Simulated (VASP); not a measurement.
These are MS2 meta-GGA, VASP's PBE PAW potentials (set 64) (plane waves; VASP 6.6.1) values and carry that method's errors.

Input for VASP

POSCAR:
```
KTaO3
1.0
  3.9900000000   0.0000000000   0.0000000000
  0.0000000000   3.9900000000   0.0000000000
  0.0000000000   0.0000000000   3.9900000000
K Ta O
1 1 3
Cart
  0.0000000000   0.0000000000   0.0000000000
  1.9950000000   1.9950000000   1.9950000000
  1.9950000000   0.0000000000   1.9950000000
  0.0000000000   1.9950000000   1.9950000000
  1.9950000000   1.9950000000   0.0000000000
```

KPOINTS:
```
Automatic mesh
0
gamma
  5 5 5
```

INCAR:
```
ALGO=Normal
EDIFF=1E-6
EDIFFG=-0.02
ENCUT=520
IBRION=2
ISIF=3
ISMEAR=0
LASPH=.True.
LCHARG=.False.
LMAXMIX=6
LMIXTAU=.True.
LREAL=.False.
LWAVE=.False.
METAGGA=MS2
NELM=100
NSW=60
PREC=Accurate
SIGMA=0.05
SYSTEM=KTaO3
```

POTCAR, in this order: K_sv Ta_pv O (PBE.64 set). Program: vasp_std.

Output of the run:

**OUTCAR**
```
 ion  position               nearest neighbor table
   1  0.000  0.000  0.000-   3 2.82   4 2.82   5 2.82   3 2.82   4 2.82   4 2.82   5 2.82   4 2.82
                             3 2.82   5 2.82   3 2.82   5 2.82   2 3.46   2 3.46   2 3.46   2 3.46
   2  0.500  0.500  0.500-   3 2.00   4 2.00   5 2.00   5 2.00   3 2.00   4 2.00   1 3.46   1 3.46
                             1 3.46   1 3.46   1 3.46   1 3.46   1 3.46   1 3.46
   3  0.500  0.000  0.500-   2 2.00   2 2.00   1 2.82   1 2.82   1 2.82   1 2.82
   4  0.000  0.500  0.500-   2 2.00   2 2.00   1 2.82   1 2.82   1 2.82   1 2.82
   5  0.500  0.500  0.000-   2 2.00   2 2.00   1 2.82   1 2.82   1 2.82   1 2.82
  LATTYP: Found a simple cubic cell.
 ALAT       =     3.9900000000
 Subroutine PRICEL returns:
 Original cell was already a primitive cell.
 Subroutine GETGRP returns: Found 48 space group operations
The static configuration has the point symmetry O_h .
The dynamic configuration has the point symmetry O_h .
 Subroutine INISYM returns: Found 48 space group operations
 Subroutine IBZKPT returns following result:
 Found     10 irreducible k-points:

 Following reciprocal coordinates:
            Coordinates               Weight
  0.000000  0.000000  0.000000      1.000000
  0.200000  0.000000  0.000000      6.000000
  0.400000  0.000000  0.000000      6.000000
  0.200000  0.200000  0.000000     12.000000
  0.400000  0.200000  0.000000     24.000000
  0.400000  0.400000  0.000000     12.000000
  0.200000  0.200000  0.200000      8.000000
  0.400000  0.200000  0.200000     24.000000
  0.400000  0.400000  0.200000     24.000000
  0.400000  0.400000  0.400000      8.000000
   k-points           NKPTS =     10   k-points in BZ     NKDIM =     10   number of bands    NBANDS=     23
   number of dos      NEDOS =    301   number of ions     NIONS =      5
   total plane-waves  NPLWV =  27000
   dimension x,y,z NGX =    30 NGY =   30 NGZ =   30
   dimension x,y,z NGXF=    60 NGYF=   60 NGZF=   60
   ions per type =               1   1   3
   PREC   = accura    normal or accurate (medium, high low for compatibility)
   ISTART =      0    job   : 0-new  1-cont  2-samecut
   ICHARG =      2    charge: 1-file 2-atom 10-const
...
```

### OSZICAR
```
       N       E                     dE             d eps       ncg     rms          rms(c)
DAV:   1     0.278052748641E+03    0.27805E+03   -0.20419E+04   460   0.159E+03
DAV:   2    -0.627197454147E+02   -0.34077E+03   -0.33538E+03   588   0.435E+02
DAV:   3    -0.786718759123E+02   -0.15952E+02   -0.15857E+02   601   0.927E+01
DAV:   4    -0.793925885805E+02   -0.72071E+00   -0.71661E+00   746   0.153E+01
DAV:   5    -0.794003711271E+02   -0.77825E-02   -0.77823E-02   517   0.157E+00    0.406E+01
DAV:   6    -0.369840257674E+02    0.42416E+02   -0.49037E+01   570   0.655E+01    0.155E+01
DAV:   7    -0.420325686441E+02   -0.50485E+01   -0.12300E+01   747   0.313E+01    0.775E+00
DAV:   8    -0.405747095783E+02    0.14579E+01   -0.10383E+01   664   0.294E+01    0.295E+00
DAV:   9    -0.365980816524E+02    0.39766E+01   -0.28940E+00   594   0.163E+01    0.173E+00
DAV:  10    -0.365720963783E+02    0.25985E-01   -0.78983E-02   675   0.228E+00    0.132E+00
DAV:  11    -0.366730575206E+02   -0.10096E+00   -0.12910E-01   645   0.310E+00    0.107E+00
DAV:  12    -0.365181511974E+02    0.15491E+00   -0.30791E-01   588   0.564E+00    0.331E-01
DAV:  13    -0.365963272621E+02   -0.78176E-01   -0.60434E-02   575   0.255E+00    0.279E-01
DAV:  14    -0.365957058682E+02    0.62139E-03   -0.45015E-03   729   0.659E-01    0.175E-01
DAV:  15    -0.366015547956E+02   -0.58489E-02   -0.37673E-03   516   0.715E-01    0.897E-02
DAV:  16    -0.366020193163E+02   -0.46452E-03   -0.13233E-03   551   0.326E-01    0.851E-02
DAV:  17    -0.366021382846E+02   -0.11897E-03   -0.61714E-04   502   0.293E-01    0.180E-02
DAV:  18    -0.366020684556E+02    0.69829E-04   -0.34216E-04   604   0.165E-01    0.142E-02
DAV:  19    -0.366020785037E+02   -0.10048E-04   -0.19697E-05   676   0.462E-02    0.911E-03
DAV:  20    -0.366020792757E+02   -0.77198E-06   -0.20657E-06   478   0.148E-02
   1 F= -.36602079E+02 E0= -.36602079E+02  d E =-.366021E+02
       N       E                     dE             d eps       ncg     rms          rms(c)
DAV:   1    -0.366144289275E+02   -0.12350E-01   -0.39845E-01   516   0.642E+00    0.107E+00
DAV:   2    -0.366036616823E+02    0.10767E-01   -0.40500E-02   523   0.160E+00    0.490E-01
DAV:   3    -0.366015677738E+02    0.20939E-02   -0.47977E-03   532   0.728E-01    0.135E-01
DAV:   4    -0.366012500700E+02    0.31770E-03   -0.18541E-03   517   0.491E-01    0.110E-01
DAV:   5    -0.366015923863E+02   -0.34232E-03   -0.74629E-04   523   0.282E-01    0.743E-02
DAV:   6    -0.366003672354E+02    0.12252E-02   -0.13764E-03   488   0.396E-01    0.646E-02
DAV:   7    -0.366015876586E+02   -0.12204E-02   -0.95243E-04   488   0.327E-01    0.112E-02
DAV:   8    -0.366015902097E+02   -0.25511E-05   -0.41012E-05   713   0.549E-02    0.531E-03
DAV:   9    -0.366015861716E+02    0.40381E-05   -0.35524E-06   494   0.177E-02    0.513E-03
DAV:  10    -0.366015890684E+02   -0.28968E-05   -0.54154E-06   480   0.215E-02    0.206E-03
DAV:  11    -0.366015900463E+02   -0.97790E-06   -0.44195E-07   328   0.624E-03
   2 F= -.36601590E+02 E0= -.36601590E+02  d E =0.489229E-03
       N       E                     dE             d eps       ncg     rms          rms(c)
DAV:   1    -0.366072503997E+02   -0.56613E-02   -0.14558E-01   502   0.388E+00    0.644E-01
DAV:   2    -0.366031772072E+02    0.40732E-02   -0.14564E-02   509   0.967E-01    0.295E-01
DAV:   3    -0.366023388796E+02    0.83833E-03   -0.18339E-03   518   0.448E-01    0.770E-02
DAV:   4    -0.366022890064E+02    0.49873E-04   -0.67803E-04   511   0.298E-01    0.621E-02
DAV:   5    -0.366023832322E+02   -0.94226E-04   -0.35572E-04   502   0.193E-01    0.402E-02
DAV:   6    -0.366020827295E+02    0.30050E-03   -0.54827E-04   474   0.247E-01    0.366E-02
DAV:   7    -0.366024578462E+02   -0.37512E-03   -0.30863E-04   474   0.187E-01    0.650E-03
DAV:   8    -0.366024635300E+02   -0.56838E-05   -0.13932E-05   605   0.330E-02    0.304E-03
DAV:   9    -0.366024636838E+02   -0.15374E-06   -0.14153E-06   410   0.114E-02
   3 F= -.36602464E+02 E0= -.36602464E+02  d E =-.384408E-03
```

### OUTCAR
```
------------------------ aborting loop because EDIFF is reached ----------------------------------------
  FORCE on cell =-STRESS in cart. coord.  units (eV):
  Direction    XX          YY          ZZ          XY          YZ          ZX
  --------------------------------------------------------------------------------------
  Total        0.0052485      0.0052485      0.0052485     -0.0000000     -0.0000000      0.0000000
  in kB        0.1319784      0.1319784      0.1319784     -0.0000000     -0.0000000      0.0000000
  external PRESSURE =       0.1319784 kB  Pullay stress =       0.0000000 kB
  volume of cell :       63.72
      direct lattice vectors                 reciprocal lattice vectors
     3.994053709 -0.000000000  0.000000000     0.250372196  0.000000000  0.000000000
     0.000000000  3.994053709 -0.000000000     0.000000000  0.250372196  0.000000000
    -0.000000000 -0.000000000  3.994053709    -0.000000000  0.000000000  0.250372196
 POSITION                                       TOTAL-FORCE (eV/Angst)
 -----------------------------------------------------------------------------------
      0.00000      0.00000      0.00000         0.000000      0.000000      0.000000
      1.99703      1.99703      1.99703        -0.000000     -0.000000      0.000000
      1.99703     -0.00000      1.99703        -0.000000     -0.000000      0.000000
     -0.00000      1.99703      1.99703        -0.000000     -0.000000      0.000000
      1.99703      1.99703     -0.00000         0.000000      0.000000      0.000000
 -----------------------------------------------------------------------------------
    total drift:                                0.000000      0.000000     -0.000000
  FREE ENERGIE OF THE ION-ELECTRON SYSTEM (eV)
  ---------------------------------------------------
  free  energy   TOTEN  =       -36.6024636838 eV

  energy  without entropy=      -36.6024636838  energy(sigma->0) =      -36.60246368

 reached required accuracy - stopping structural energy minimisation
```
(Selected blocks of OUTCAR.)

CONTCAR:
```
KTaO3
   1.00000000000000
     3.9940537092250619   -0.0000000000000000    0.0000000000000000
     0.0000000000000000    3.9940537092250619   -0.0000000000000000
    -0.0000000000000000   -0.0000000000000000    3.9940537092250619
  K               Ta              O
     1     1     3
Direct
     0.0000000000000000    0.0000000000000000    0.0000000000000000
     0.5000000000000000    0.5000000000000000    0.5000000000000000
     0.5000000000000000    0.0000000000000000    0.5000000000000000
     0.0000000000000000    0.5000000000000000    0.5000000000000000
     0.5000000000000000    0.5000000000000000    0.0000000000000000
```

The compound is KTaO3 in the cubic perovskite structure. This run relaxes it. Symmetry was kept, so distortions that lower it aren't found. The start is an ideal cubic cell with a = 3.99 Å.
